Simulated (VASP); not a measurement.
# SbP in VASP: further runs

The runs below take SbP through single point, with PBE+D3(BJ).

All numbers are computed with VASP 6.6.1; they aren't measurements. Logs are shortened: lines on timing, memory, paths and dates and some standing lists are left out, and cuts for length are marked.

### Step 1. The structure

The cell holds a slab with vacuum, 2 atoms: a = 3.701 Å, b = 3.701 Å, c = 28.000 Å, α = 90.00°, β = 90.00°, γ = 120.00°.

The cell was built by a generator and needn't be a form met in nature.

### Step 2. Single point, PBE+D3(BJ)

File INCAR:

```
PREC = Accurate ; ENCUT = 520
EDIFF = 1E-6 ; ISMEAR = 0
SIGMA = 0.1 ; LREAL = F
LASPH = T ; NELM = 100
ALGO = Normal ; ISIF = 2
LWAVE = F ; LCHARG = T
LDIPOL = T ; IDIPOL = 3
DIPOL = 0.5 0.5 0.500 ; GGA = PE
IVDW = 12 ; LELF = T
LVHAR = T ; LVACPOTAV = T
NBANDS = 12
```

File KPOINTS:

```
regular mesh
0
Gamma
  6 6 1
```

File POSCAR:

```
SbP
1.0
    3.7014796771      0.0000000000      0.0000000000
   -1.8507398385      3.2055754319      0.0000000000
    0.0000000000      0.0000000000     28.0000000000
P Sb
1 1
Direct
    0.3333333333      0.6666666667      0.5256988469
    0.6666666667      0.3333333333      0.4743011531
```

Potentials or basis: VASP PAW PBE potentials, release 64 (P, Sb).

Started as:

```bash
$ cat potpaw_PBE.64/P/POTCAR potpaw_PBE.64/Sb/POTCAR > POTCAR
$ mpirun -np 1 vasp_std > vasp.out
```

OUTCAR:

```text
PREC = Accurate
   ENCUT = 520
   EDIFF = 1E-6
   ISMEAR = 0
   LREAL = F
   LASPH = T
   NELM = 100
   ISIF = 2
   GGA = PE
   IVDW = 12
 IVDW          = 12

 ion  position               nearest neighbor table
   1  0.333  0.667  0.526-   2 2.58   2 2.58   2 2.58
   2  0.667  0.333  0.474-   1 2.58   1 2.58   1 2.58

  LATTYP: Found a hexagonal cell.
 ALAT       =     3.7014796771
 C/A-ratio  =     7.5645424108

  Lattice vectors:

 A1 = (   3.7014796771,   0.0000000000,   0.0000000000)
 A2 = (  -1.8507398385,   3.2055754319,   0.0000000000)
 A3 = (   0.0000000000,   0.0000000000,  28.0000000000)

Analysis of symmetry for initial positions (statically):
=====================================================================
 Subroutine PRICEL returns:
 Original cell was already a primitive cell.

 Routine SETGRP: Setting up the symmetry group for a
 hexagonal supercell.

 Subroutine GETGRP returns: Found  6 space group operations
 (whereof  6 operations were pure point group operations)
 out of a pool of 24 trial point group operations.

The static configuration has the point symmetry C_3v.

Analysis of symmetry for dynamics (positions and initial velocities):
=====================================================================
 Subroutine PRICEL returns:
 Original cell was already a primitive cell.

 Routine SETGRP: Setting up the symmetry group for a
 hexagonal supercell.

 Subroutine GETGRP returns: Found  6 space group operations
 (whereof  6 operations were pure point group operations)
 out of a pool of 24 trial point group operations.

The dynamic configuration has the point symmetry C_3v.

 Subroutine INISYM returns: Found  6 space group operations
 (whereof  6 operations are pure point group operations),
 and found     1 'primitive' translations

----------------------------------------------------------------------------------------

                                     Primitive cell

  volume of cell :     332.2304

  direct lattice vectors                    reciprocal lattice vectors
     3.701479677  0.000000000  0.000000000     0.270162229  0.155978236  0.000000000
    -1.850739839  3.205575432  0.000000000     0.000000000  0.311956471  0.000000000
     0.000000000  0.000000000 28.000000000     0.000000000  0.000000000  0.035714286

  length of vectors
     3.701479677  3.701479677 28.000000000     0.311956471  0.311956471  0.035714286

  position of ions in fractional coordinates (direct lattice)
     0.333333333  0.666666667  0.525698847
     0.666666667  0.333333333  0.474301153

  ion indices of the primitive-cell ions
   primitive index   ion index
                 1           1
                 2           2

----------------------------------------------------------------------------------------

 KPOINTS: regular mesh

Automatic generation of k-mesh.
 Grid dimensions read from file:
 generate k-points for:    6    6    1

 Generating k-lattice:

  Cartesian coordinates                     Fractional coordinates (reciprocal lattice)
     0.045027038  0.025996373  0.000000000     0.166666667  0.000000000  0.000000000
     0.000000000  0.051992745  0.000000000     0.000000000  0.166666667  0.000000000
     0.000000000  0.000000000  0.035714286     0.000000000  0.000000000  1.000000000

  Length of vectors
     0.051992745  0.051992745  0.035714286

  Shift w.r.t. Gamma in fractional coordinates (k-lattice)
     0.000000000  0.000000000  0.000000000

 Subroutine IBZKPT returns following result:
 ===========================================

 Found      7 irreducible k-points:

 Following reciprocal coordinates:
            Coordinates               Weight
  0.000000  0.000000  0.000000      1.000000
  0.166667  0.000000  0.000000      6.000000
  0.333333  0.000000  0.000000      6.000000
  0.500000  0.000000  0.000000      3.000000
  0.166667  0.166667  0.000000      6.000000
  0.333333  0.166667  0.000000     12.000000
  0.333333  0.333333  0.000000      2.000000
   k-points           NKPTS =      7   k-points in BZ     NKDIM =      7   number of bands    NBANDS=     12
   number of dos      NEDOS =    301   number of ions     NIONS =      2
   total plane-waves  NPLWV = 164640
   dimension x,y,z NGX =    28 NGY =   28 NGZ =  210
   dimension x,y,z NGXF=    56 NGYF=   56 NGZF=  420
   ions per type =               1   1
   NGX,Y,Z   is equivalent  to a cutoff of  12.58, 12.58, 12.47 a.u.
   NGXF,Y,Z  is equivalent  to a cutoff of  25.15, 25.15, 24.94 a.u.
 SYSTEM =  unknown system
   PREC   = accura    normal or accurate (medium, high low for compatibility)
   ISTART =      0    job   : 0-new  1-cont  2-samecut
   ICHARG =      2    charge: 1-file 2-atom 10-const
   ISPIN  =      1    spin polarized calculation?
   LNONCOLLINEAR =      F non collinear calculations
   LSORBIT =      F    spin-orbit coupling
   LASPH  =      T    aspherical Exc in radial PAW
   ENCUT  =  520.0 eV  38.22 Ry    6.18 a.u.   6.88  6.88 52.06*2*pi/ulx,y,z
   NELM   =    100;   NELMIN=  2; NELMDL= -5     # of ELM steps
   EDIFF  = 0.1E-05   stopping-criterion for ELM
   LREAL  =      F    real-space projection
   EDIFFG = 0.1E-04   stopping-criterion for IOM
   NSW    =      0    number of steps for IOM
   IBRION =     -1    ionic relax: 0-MD 1-quasi-New 2-CG
   NFREE  =      0    steps in history (QN), initial steepest desc. (CG)
   ISIF   =      2    stress and relaxation
   ISYM   =      2    0-nonsym 1-usesym 2-fastsym
   POTIM  = 0.5000    time-step for ionic-motion
   TEBEG  =    0.0;   TEEND  =   0.0 temperature during run
   PSTRESS=    0.0 pullay stress
   NELECT =      10.0000    total number of electrons
   NUPDOWN=      -1.0000    fix difference up-down
   EMIN   =  10.00;   EMAX   =-10.00  energy-range for DOS
   EFERMI =   0.00;   METHOD = LEGACY
   ISMEAR =     0;   SIGMA  =   0.10  broadening in eV -4-tet -1-fermi 0-gaus
   EFERMI_NEDOS =   21; number of points for ismear=-14 and -15
   IALGO  =     38    algorithm
   IMIX   =      4    mixing-type and parameters
     AMIX     =   0.40;   BMIX     =  1.00
     AMIX_MAG =   1.60;   BMIX_MAG =  1.00
  volume/ion in A,a.u.               =     166.12      1121.00
  Fermi-wavevector in a.u.,A,eV,Ry     =   0.509247  0.962337  3.528431  0.259332
  Thomas-Fermi vector in A             =   1.521662
   LORBIT       =      0    0 simple, 1 ext, 2 COOP (PROOUT), +10 PAW based schemes
   GGA     = PE    functional components
   LHFCALC =     F    Hartree Fock is set to
   AEXX    =    0.0000 exact exchange contribution
   IVDW    =    12    specifies the selected vdW correction
   LEPSILON=     F    determine dielectric tensor
   LRPA    =     F    only Hartree local field effects (RPA)
 non-spin polarized calculation
 Gauss-broadening in eV      SIGMA  =   0.10
  energy-cutoff  :      520.00
  volume of cell :      332.23
 maximum number of plane-waves:      8994
 NGX is ok and might be reduce to    28
   NGX = 13   NGY = 13   NGZ =105

 number of electron      10.0000000 magnetization

 dipolmoment           0.000000      0.000000     -0.000004 electrons x Angstroem

 number of electron       9.9999999 magnetization

 dipolmoment           0.000000      0.000000      0.050047 electrons x Angstroem

 Free energy of the ion-electron system (eV)
  ---------------------------------------------------
  ext. energy  EPLUGINS =         0.00000000
  ---------------------------------------------------
  free energy    TOTEN  =        -9.21280375 eV

  energy without entropy =       -9.21280375  energy(sigma->0) =       -9.21280375

 E-fermi :  -3.3274     XC(G=0):  -1.9259

 val. band max:       -3.8277549762   @ k =   0.0000   0.0000   0.0000
 cond. band min:      -2.1417121845   @ k =   0.3333   0.0000   0.0000
 fundamental gap:      1.6860427918
 Fermi energy:        -3.3274055713

 k-point     1 :       0.0000    0.0000    0.0000
  band No.  band energies     occupation
      1     -16.2167      2.00000
      2     -10.0486      2.00000
      3      -4.2742      2.00000
      4      -3.8278      2.00000
      5      -3.8278      2.00000
      6      -1.4210      0.00000
      7      -0.1136      0.00000
      8      -0.1136      0.00000
      9       0.8447      0.00000
     10       1.5046      0.00000
     11       1.7363      0.00000
     12       2.1523      0.00000

 k-point     2 :       0.1667    0.0000    0.0000
  band No.  band energies     occupation
      1     -15.8567      2.00000
      2      -9.9678      2.00000
      3      -5.8102      2.00000
      4      -4.4165      2.00000
      5      -4.1221      2.00000
      6      -1.3427      0.00000
      7       0.3222      0.00000
      8       0.4377      0.00000
      9       1.3305      0.00000
     10       1.9038      0.00000
     11       2.0969      0.00000
     12       2.5577      0.00000

 k-point     3 :       0.3333    0.0000    0.0000
  band No.  band energies     occupation
      1     -14.8352      2.00000
      2     -10.5946      2.00000
      3      -7.1816      2.00000
      4      -5.2288      2.00000
      5      -4.3415      2.00000
      6      -2.1417      0.00000
      7      -0.0781      0.00000
      8       0.7414      0.00000
      9       2.2033      0.00000
     10       2.8220      0.00000
     11       3.1039      0.00000
     12       3.5931      0.00000

 k-point     4 :       0.5000    0.0000    0.0000
  band No.  band energies     occupation
      1     -13.8211      2.00000
      2     -11.8262      2.00000
      3      -6.8518      2.00000
      4      -5.5462      2.00000
      5      -5.1354      2.00000
      6      -1.9258      0.00000
      7      -0.6692      0.00000
      8       0.6878      0.00000
      9       2.0470      0.00000
     10       4.1839      0.00000
     11       4.3038      0.00000
     12       4.7797      0.00000

 k-point     5 :       0.1667    0.1667    0.0000
  band No.  band energies     occupation
      1     -15.1593      2.00000
      2     -10.2055      2.00000
      3      -6.8215      2.00000
      4      -5.8725      2.00000
      5      -4.0637      2.00000
      6      -1.0665      0.00000
      7      -0.1827      0.00000
      8       0.8262      0.00000
      9       1.9738      0.00000
     10       2.5472      0.00000
     11       2.7129      0.00000
     12       3.1798      0.00000

 k-point     6 :       0.3333    0.1667    0.0000
  band No.  band energies     occupation
      1     -13.9442      2.00000
      2     -11.4610      2.00000
      3      -7.1744      2.00000
      4      -6.3143      2.00000
      5      -4.7550      2.00000
      6      -1.3627      0.00000
      7      -0.2167      0.00000
      8       0.4970      0.00000
      9       2.6346      0.00000
     10       3.6166      0.00000
     11       4.2906      0.00000
     12       4.5231      0.00000

 k-point     7 :       0.3333    0.3333    0.0000
  band No.  band energies     occupation
      1     -13.0605      2.00000
      2     -12.2166      2.00000
      3      -7.9536      2.00000
      4      -5.7106      2.00000
      5      -5.3070      2.00000
      6      -1.9578      0.00000
      7       0.2376      0.00000
      8       1.1082      0.00000
      9       3.8172      0.00000
     10       4.1894      0.00000
     11       4.6728      0.00000
     12       5.0401      0.00000

------------------------ aborting loop because EDIFF is reached ----------------------------------------

 Edisp (eV)   -0.44325

 E8    (eV) :    -0.2034

  FORCE on cell =-STRESS in cart. coord.  units (eV):
  Direction    XX          YY          ZZ          XY          YZ          ZX
  --------------------------------------------------------------------------------------
  -------------------------------------------------------------------------------------
  Total       0.01000     0.01000     0.06915     0.00000     0.00000     0.00000
  in kB       0.04823     0.04823     0.33349     0.00000     0.00000     0.00000
  external pressure =        0.14 kB  Pullay stress =        0.00 kB

 VOLUME and BASIS-vectors are now :
 -----------------------------------------------------------------------------
  energy-cutoff  :      520.00
  volume of cell :      332.23
      direct lattice vectors                 reciprocal lattice vectors
     3.701479677  0.000000000  0.000000000     0.270162229  0.155978236  0.000000000
    -1.850739839  3.205575432  0.000000000     0.000000000  0.311956471  0.000000000
     0.000000000  0.000000000 28.000000000     0.000000000  0.000000000  0.035714286

 POSITION                                       TOTAL-FORCE (eV/Angst)
 -----------------------------------------------------------------------------------
     -0.00000      2.13705     14.71957         0.000000     -0.000000      0.051297
      1.85074      1.06853     13.28043        -0.000000      0.000000     -0.051297
 -----------------------------------------------------------------------------------
    total drift:                                0.000000     -0.000000     -0.000342

  FREE ENERGIE OF THE ION-ELECTRON SYSTEM (eV)
  ---------------------------------------------------
  free  energy   TOTEN  =        -9.6560587075 eV

  energy  without entropy=       -9.6560587075  energy(sigma->0) =       -9.65605871

 vacuum level on the upper side and lower side of the slab         2.076         1.312
```

Wall time 65 s (1 thread of Intel Xeon Platinum 8259CL at 2.50GHz (Skylake/Cascade Lake), shared host); peak memory 0.4 GiB.

Results:

| Quantity | Value |
| --- | --- |
| Free energy | -9.6561 eV |
| Largest force | 0.051 eV/Å |
| Band gap on the k mesh | 1.69 eV, indirect (least direct gap 2.20 eV) |
| Dispersion energy per atom | -0.222 eV |
| Ionisation potential of the upper face | 5.90 eV |

Forces in eV/Å, atoms in the order of the input:
```
P    0.000  0.000  0.051
Sb   0.000  0.000 -0.051
```

Levels at points of the mesh, in eV from the valence-band top:
| k point | band 2 | band 3 | band 4 | band 5 | band 6 | band 7 | band 8 | band 9 |
| --- | --- | --- | --- | --- | --- | --- | --- | --- |
| (0.00, 0.00, 0.00) | -6.22 | -0.45 | 0.00 | 0.00 | 2.41 | 3.71 | 3.71 | 4.67 |
| (0.50, 0.00, 0.00) | -8.00 | -3.02 | -1.72 | -1.31 | 1.90 | 3.16 | 4.52 | 5.87 |

Caveat: spin-orbit coupling is left out, which moves the levels of the heavy elements. Expect the measured gap to be larger: semilocal functionals such as PBE lack the derivative discontinuity.

### Step 3. Single point, PBE+D3(BJ)

This run uses another cell than the first one, of 153.53 Å³/atom, 0.924 times its volume.

File INCAR:

```
SYSTEM = SbP
PREC = Accurate ; ENCUT = 520
EDIFF = 1E-7 ; ISMEAR = 0
SIGMA = 0.1 ; LREAL = .False.
LASPH = .True. ; NELM = 100
ALGO = Normal ; ISIF = 2
LWAVE = .False. ; LCHARG = .False.
LDIPOL = .True. ; IDIPOL = 3
DIPOL = 0.5 0.5 0.500 ; GGA = PE
IVDW = 12 ; NBANDS = 12
```

File KPOINTS:

```
Automatic mesh
0
Gamma
  6 6 1
  0 0 0
```

File POSCAR:

```
SbP
1.0
    3.5585071308      0.0000000000      0.0000000000
   -1.7792535654      3.0817575748      0.0000000000
    0.0000000000      0.0000000000     28.0000000000
P Sb
1 1
Direct
    0.3333333333      0.6666666667      0.5241607143
    0.6666666667      0.3333333333      0.4758392857
```

Potentials or basis: VASP PAW PBE potentials, release 64 (P, Sb).

Started as:

```bash
$ cat potpaw_PBE.64/P/POTCAR potpaw_PBE.64/Sb/POTCAR > POTCAR
$ mpirun -np 1 vasp_std > vasp.out
```

It took 72 s on 1 thread of Intel Xeon Platinum 8259CL at 2.50GHz (Skylake/Cascade Lake), shared host; peak memory 0.39 GiB.

Results (log left out):

```yaml
Free_energy: -9.4543 eV
Largest_force: 1.952 eV/Å
Band_gap_on_the_k_mesh: 1.82 eV, indirect (least direct gap 2.14 eV)
Dispersion_energy_per_atom: -0.242 eV
```

Forces in eV/Å, atoms in the order of the input:
```
P    0.000  0.000  1.952
Sb   0.000  0.000 -1.952
```

Levels at points of the mesh, in eV from the valence-band top:
```tsv
k point	band 3	band 4	band 5	band 6	band 7	band 8
(0.00, 0.00, 0.00)	-0.41	0.00	0.00	3.01	4.09	4.09
(0.50, 0.00, 0.00)	-3.07	-1.98	-1.28	1.96	3.44	5.16
```

Caveat: spin-orbit coupling is left out, which moves the levels of the heavy elements. Expect the measured gap to be larger: semilocal functionals such as PBE lack the derivative discontinuity.

### Step 4. Single point, PBE+D3(BJ)

This run uses another cell than the first one, of 153.53 Å³/atom, 0.924 times its volume.

File INCAR:

```
SYSTEM = SbP
PREC = Accurate
ENCUT = 520
EDIFF = 1E-6
ISMEAR = 0
SIGMA = 0.1
LREAL = .FALSE.
LASPH = .TRUE.
NELM = 100
ALGO = Normal
ISIF = 2
LWAVE = .FALSE.
LCHARG = .FALSE.
LDIPOL = .TRUE.
IDIPOL = 3
DIPOL = 0.5 0.5 0.500
GGA = PE
IVDW = 12
NBANDS = 12
```

File KPOINTS:

```
Automatic mesh
0
G
  6 6 1
  0 0 0
```

POSCAR is that of step 3.

Started as:

```bash
$ cat potpaw_PBE.64/P/POTCAR potpaw_PBE.64/Sb/POTCAR > POTCAR
$ mpirun -np 1 vasp_std > vasp.out
```

Run time: 60 s. Hardware: 1 thread of Intel Xeon Platinum 8259CL at 2.50GHz (Skylake/Cascade Lake), shared host; peak memory 0.4 GiB.

It converged, with:

| Item | Value |
| --- | --- |
| Free energy | -9.4543 eV |
| Largest force | 1.952 eV/Å |
| Band gap on the k mesh | 1.82 eV, indirect (least direct gap 2.14 eV) |
| Dispersion energy per atom | -0.242 eV |

Forces in eV/Å, atoms in the order of the input:
```
P    0.000  0.000  1.952
Sb   0.000  0.000 -1.952
```

Levels at points of the mesh, in eV from the valence-band top:
```
           k point  band 1  band 2  band 3  band 4  band 5  band 6  band 7  band 8  band 9  band 10
(0.00, 0.00, 0.00)  -13.27   -6.18   -0.41    0.00    0.00    3.01    4.09    4.09    4.82     5.49
(0.50, 0.00, 0.00)  -10.49   -8.36   -3.07   -1.98   -1.28    1.96    3.44    5.16    6.04     8.48
```

Caveat: spin-orbit coupling is left out, which moves the levels of the heavy elements. A hybrid or GW would open this gap; PBE tends to underestimate it.
